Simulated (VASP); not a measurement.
# H4IN (P4/mmm) in VASP: a series of runs

Runs on H4IN. Level: PBEsol. Tasks: relaxation of cell and atoms, single point.

All numbers are computed with VASP 6.6.1; they aren't measurements. Logs are shortened: lines on timing, memory, paths and dates and some standing lists are left out, and cuts for length are marked.

## (1) The structure

It takes space group P4/mmm (No. 123, tetragonal). The conventional cell has a = 3.775 Å, b = 3.775 Å, c = 6.507 Å, α = 90.00°, β = 90.00°, γ = 90.00°. Around H (site symmetry mmm) lie 2 N at 1.89 Å. H (site symmetry 4mm) has 1 N at 1.80 Å as nearest neighbours. I (site symmetry 4/mmm) is surrounded by 8 H at 3.04 Å. Around N (site symmetry 4/mmm) lie 6 H at 1.80 to 1.89 Å.

The cell was built by a generator and needn't be a form met in nature.

## (2) Relaxation of cell and atoms, PBEsol

File INCAR:

```
SYSTEM = H4IN
PREC = Accurate ; ENCUT = 600
EDIFF = 1E-6 ; ISMEAR = 0
SIGMA = 0.1 ; LREAL = .FALSE.
LASPH = .TRUE. ; NELM = 100
ALGO = Normal ; ISIF = 3
LWAVE = .FALSE. ; LCHARG = .FALSE.
GGA = PS ; IBRION = 2
NSW = 90 ; EDIFFG = -0.04
```

File KPOINTS:

```
Automatic mesh
0
G
  4 4 4
  0 0 0
```

File POSCAR:

```
H4IN
1.0
    3.7748774622      0.0000000000      0.0000000000
    0.0000000000      3.7748774622      0.0000000000
    0.0000000000      0.0000000000      6.5065201893
H I N
4 1 1
Direct
    0.5000000000      0.0000000000      0.0000000000
    0.0000000000      0.5000000000      0.0000000000
    0.0000000000      0.0000000000      0.2770000000
    0.0000000000      0.0000000000      0.7230000000
    0.5000000000      0.5000000000      0.5000000000
    0.0000000000      0.0000000000      0.0000000000
```

Potentials or basis: VASP PAW PBE potentials, release 64 (H, I, N).

Command:

```sh
$ cat potpaw_PBE.64/H/POTCAR potpaw_PBE.64/I/POTCAR potpaw_PBE.64/N/POTCAR > POTCAR
$ mpirun -np 1 vasp_std > vasp.out
```

OUTCAR:

```text
SYSTEM = H4IN
   PREC = Accurate
   ENCUT = 600
   EDIFF = 1E-6
   ISMEAR = 0
   LREAL = .FALSE.
   LASPH = .TRUE.
   NELM = 100
   ISIF = 3
   GGA = PS
   IBRION = 2
   NSW = 90
   EDIFFG = -0.04

 ion  position               nearest neighbor table
   1  0.500  0.000  0.000-
   2  0.000  0.500  0.000-
   3  0.000  0.000  0.277-
   4  0.000  0.000  0.723-
   5  0.500  0.500  0.500-
   6  0.000  0.000  0.000-

  LATTYP: Found a simple tetragonal cell.
 ALAT       =     3.7748774622
 C/A-ratio  =     1.7236374570

  Lattice vectors:

 A1 = (   3.7748774622,   0.0000000000,   0.0000000000)
 A2 = (   0.0000000000,   3.7748774622,   0.0000000000)
 A3 = (   0.0000000000,   0.0000000000,   6.5065201893)

Analysis of symmetry for initial positions (statically):
=====================================================================
 Subroutine PRICEL returns:
 Original cell was already a primitive cell.

 Routine SETGRP: Setting up the symmetry group for a
 simple tetragonal supercell.

 Subroutine GETGRP returns: Found 16 space group operations
 (whereof 16 operations were pure point group operations)
 out of a pool of 16 trial point group operations.

The static configuration has the point symmetry D_4h.

Analysis of symmetry for dynamics (positions and initial velocities):
=====================================================================
 Subroutine PRICEL returns:
 Original cell was already a primitive cell.

 Routine SETGRP: Setting up the symmetry group for a
 simple tetragonal supercell.

 Subroutine GETGRP returns: Found 16 space group operations
 (whereof 16 operations were pure point group operations)
 out of a pool of 16 trial point group operations.

The dynamic configuration has the point symmetry D_4h.

 Subroutine INISYM returns: Found 16 space group operations
 (whereof 16 operations are pure point group operations),
 and found     1 'primitive' translations

----------------------------------------------------------------------------------------

                                     Primitive cell

  volume of cell :      92.7160

  direct lattice vectors                    reciprocal lattice vectors
     3.774877462  0.000000000  0.000000000     0.264909261  0.000000000  0.000000000
     0.000000000  3.774877462  0.000000000     0.000000000  0.264909261  0.000000000
     0.000000000  0.000000000  6.506520189     0.000000000  0.000000000  0.153691984

  length of vectors
     3.774877462  3.774877462  6.506520189     0.264909261  0.264909261  0.153691984

  position of ions in fractional coordinates (direct lattice)
     0.500000000  0.000000000  0.000000000
[... 72 lines left out ...]
   ICHARG =      2    charge: 1-file 2-atom 10-const
   ISPIN  =      1    spin polarized calculation?
   LNONCOLLINEAR =      F non collinear calculations
   LSORBIT =      F    spin-orbit coupling
   LASPH  =      T    aspherical Exc in radial PAW
   ENCUT  =  600.0 eV  44.10 Ry    6.64 a.u.   7.54  7.54 13.00*2*pi/ulx,y,z
   NELM   =    100;   NELMIN=  2; NELMDL= -5     # of ELM steps
   EDIFF  = 0.1E-05   stopping-criterion for ELM
   LREAL  =      F    real-space projection
   EDIFFG = -.4E-01   stopping-criterion for IOM
   NSW    =     90    number of steps for IOM
   IBRION =      2    ionic relax: 0-MD 1-quasi-New 2-CG
   NFREE  =      1    steps in history (QN), initial steepest desc. (CG)
   ISIF   =      3    stress and relaxation
   ISYM   =      2    0-nonsym 1-usesym 2-fastsym
   POTIM  = 0.5000    time-step for ionic-motion
   TEBEG  =    0.0;   TEEND  =   0.0 temperature during run
   PSTRESS=    0.0 pullay stress
   NELECT =      16.0000    total number of electrons
   NUPDOWN=      -1.0000    fix difference up-down
   EMIN   =  10.00;   EMAX   =-10.00  energy-range for DOS
   EFERMI =   0.00;   METHOD = LEGACY
   ISMEAR =     0;   SIGMA  =   0.10  broadening in eV -4-tet -1-fermi 0-gaus
   EFERMI_NEDOS =   21; number of points for ismear=-14 and -15
   IALGO  =     38    algorithm
   IMIX   =      4    mixing-type and parameters
     AMIX     =   0.40;   BMIX     =  1.00
     AMIX_MAG =   1.60;   BMIX_MAG =  1.00
  volume/ion in A,a.u.               =      15.45       104.28
  Fermi-wavevector in a.u.,A,eV,Ry     =   0.911444  1.722379 11.302770  0.830730
  Thomas-Fermi vector in A             =   2.035724
   LORBIT       =      0    0 simple, 1 ext, 2 COOP (PROOUT), +10 PAW based schemes
   GGA     = PS    functional components
   LHFCALC =     F    Hartree Fock is set to
   AEXX    =    0.0000 exact exchange contribution
   IVDW    =     0    specifies the selected vdW correction
   LEPSILON=     F    determine dielectric tensor
   LRPA    =     F    only Hartree local field effects (RPA)
 conjugate gradient relaxation of ions
 non-spin polarized calculation
 Gauss-broadening in eV      SIGMA  =   0.10
  energy-cutoff  :      600.00
  volume of cell :       92.72
 maximum number of plane-waves:      3130
   NGX = 15   NGY = 15   NGZ = 25

--------------------------------------- Ionic step        1  -------------------------------------------

 number of electron      16.0000003 magnetization

 Free energy of the ion-electron system (eV)
  ---------------------------------------------------
  ext. energy  EPLUGINS =         0.00000000
  ---------------------------------------------------
  free energy    TOTEN  =       -14.73135073 eV

  energy without entropy =      -14.71561875  energy(sigma->0) =      -14.72348474

 E-fermi :  -0.0029     XC(G=0):  -8.0725

 val. band max:       -0.0249571234   @ k =   0.5000   0.2500   0.5000
 cond. band min:       0.0860743994   @ k =   0.0000   0.0000   0.5000
 fundamental gap:      0.1110315228
 Fermi energy:        -0.0028715512
[... 1203 lines left out ...]
 k-point    18 :       0.5000    0.5000    0.5000
  band No.  band energies     occupation
      1     -12.2108      2.00000
      2      -6.6855      2.00000
      3      -5.2931      2.00000
      4      -2.1921      2.00000
      5      -2.1921      2.00000
      6      -0.1047      2.00000
      7      -0.1047      2.00000
      8       3.1141      2.00000
      9       7.4287      0.00000
     10       9.6768      0.00000
     11      11.2393      0.00000
     12      11.2393      0.00000

[... ionic steps 4 to 33 ...]

--------------------------------------- Ionic step       34  -------------------------------------------

 number of electron      16.0000001 magnetization

------------------------ aborting loop because EDIFF is reached ----------------------------------------
[... 75 lines left out ...]
--------------------------------------- Ionic step       36  -------------------------------------------

 number of electron      16.0000000 magnetization

 Free energy of the ion-electron system (eV)
  ---------------------------------------------------
  ext. energy  EPLUGINS =         0.00000000
  ---------------------------------------------------
  free energy    TOTEN  =       -21.23744797 eV

  energy without entropy =      -21.22419724  energy(sigma->0) =      -21.23082260

 E-fermi :   4.6591     XC(G=0):  -9.3209

 val. band max:        4.3834084299   @ k =   0.2500   0.0000   0.5000
 cond. band min:       4.7046263111   @ k =   0.5000   0.0000   0.5000
 fundamental gap:      0.3212178812
 Fermi energy:         4.6591228657
[... 301 lines left out ...]
  FREE ENERGIE OF THE ION-ELECTRON SYSTEM (eV)
  ---------------------------------------------------
  free  energy   TOTEN  =       -21.2374479700 eV

  energy  without entropy=      -21.2241972373  energy(sigma->0) =      -21.23082260

 reached required accuracy - stopping structural energy minimisation
```

OSZICAR:

```text
N       E                     dE             d eps       ncg     rms          rms(c)
DAV:   1     0.583919348611E+02    0.58392E+02   -0.63649E+03   432   0.120E+03
DAV:   2    -0.862546690640E+01   -0.67017E+02   -0.63175E+02   584   0.158E+02
DAV:   3    -0.152133014858E+02   -0.65878E+01   -0.63014E+01   532   0.560E+01
[... 401 lines left out ...]
DAV:   2    -0.212394340415E+02   -0.19603E-03   -0.40220E-03   480   0.467E-01    0.285E-01
DAV:   3    -0.212375352086E+02    0.18988E-02   -0.96747E-04   480   0.250E-01    0.409E-02
DAV:   4    -0.212374621836E+02    0.73025E-04   -0.15378E-04   488   0.937E-02    0.317E-02
DAV:   5    -0.212374488262E+02    0.13357E-04   -0.19494E-05   512   0.311E-02    0.323E-02
DAV:   6    -0.212374479700E+02    0.85622E-06   -0.49648E-06   484   0.187E-02
  36 F= -.21237448E+02 E0= -.21230823E+02  d E =-.466092E-03
```

Run time: 13 min. Hardware: 1 thread of Intel Xeon Platinum 8259CL at 2.50GHz (Skylake/Cascade Lake), shared host; peak memory 0.25 GiB.

What came out:

| Item | Value |
| --- | --- |
| Free energy | -21.2374 eV |
| Relaxed volume | 10.39 Å³/atom |
| Relaxed cell | a = 3.173 Å, b = 3.173 Å, c = 6.189 Å, α = 90.00°, β = 90.00°, γ = 90.00° |
| Space group after relaxing (to 0.05 Å) | P4/mmm (No. 123) |
| Energy gained by relaxing | 1084.3 meV/atom |
| Ionic steps | 36 |
| Pressure after relaxing | 0.2 GPa |
| Largest force after relaxing | 0.029 eV/Å |
| Band gap on the k mesh | none (metal or under the smearing width) |

Forces on the atoms (eV/Å):
```
H    0.000  0.000  0.000
H    0.000  0.000  0.000
H    0.000  0.000  0.029
H    0.000  0.000 -0.029
I    0.000  0.000  0.000
N    0.000  0.000  0.000
```

Stress tensor (GPa, compression positive):
```
0.05 0.00 0.00
0.00 0.05 0.00
0.00 0.00 0.36
```

Step by step:
```
step  energy change (eV)  largest force (eV/Å)  pressure (GPa)  volume (Å³)
   1              0.0000                2.0440          -17.34        92.72
   2             -2.7710                2.4199          -18.18        72.04
   3              0.8777                5.7839          160.57        28.81
   4             -4.0206                2.2487          -15.19        59.62
   5             -4.9783                1.7292           15.57        42.37
   6             -5.0731                1.9275            1.40        46.56
   7             -5.0817                1.8836            5.11        45.27
   8             -5.6961                1.8041           10.23        45.45
   9              3.0124               41.6544           84.26        46.01
  10             -5.7511                1.6785           11.10        45.48
  11             -5.1720                6.6888           31.35        45.74
  12             -5.8635                0.8233           13.47        45.53
  13             -5.8900                0.3165           16.37        45.58
  14             -6.0966                1.7247           13.01        49.39
  15             -6.1025                2.6724           12.40        51.37
  16             -6.3282                1.2853            5.53        54.69
  17             -6.4174                0.0389           -0.25        58.40
  18             -6.4188                0.1164           -0.93        58.93
  19             -6.4187                0.1614           -1.12        59.09
  20             -6.4286                0.2114           -1.01        59.02
  21             -6.4520                0.3556           -0.61        58.82
  22             -6.4675                0.6244            0.39        58.37
  23             -6.4764                0.3369            1.26        58.35
  24             -6.4794                0.0528            2.06        58.32
  25             -6.4841                0.0275            1.79        58.70
  26             -6.4941                0.0415            0.95        59.85
  27             -6.4950                0.2093           -0.41        62.18
  28             -6.4976                0.1337            0.18        61.11
  29             -6.4994                0.2246           -0.68        61.66
  30             -6.4996                0.1271           -0.38        61.51
  31             -6.5017                0.1120           -0.25        61.55
  32             -6.5047                0.0547            0.30        61.65
  33             -6.5048                0.0467            0.40        61.66
  34             -6.5056                0.0501            0.38        61.98
  35             -6.5056                0.0798            0.40        62.08
  36             -6.5061                0.0293            0.15        62.32
```

Final structure:
```xyz
6
Lattice="3.1734 0.0000 0.0000 0.0000 3.1734 0.0000 0.0000 0.0000 6.1887" Properties=species:S:1:pos:R:3 pbc="T T T"
H     1.5867    0.0000    0.0000
H     0.0000    1.5867    0.0000
H     0.0000    0.0000    1.0171
H     0.0000    0.0000    5.1716
I     1.5867    1.5867    3.0944
N     0.0000    0.0000    0.0000
```

Caveat: the k mesh is coarse (spacing up to 0.42 Å⁻¹), so the values aren't converged; the volume moved by over 15 % at a fixed basis, so the end points are rough; the PAW data sets were made with another functional, which shifts forces and pressure a little. Spin-orbit coupling is left out, which matters for the levels of I.

(Continued in part 2 of 2.)
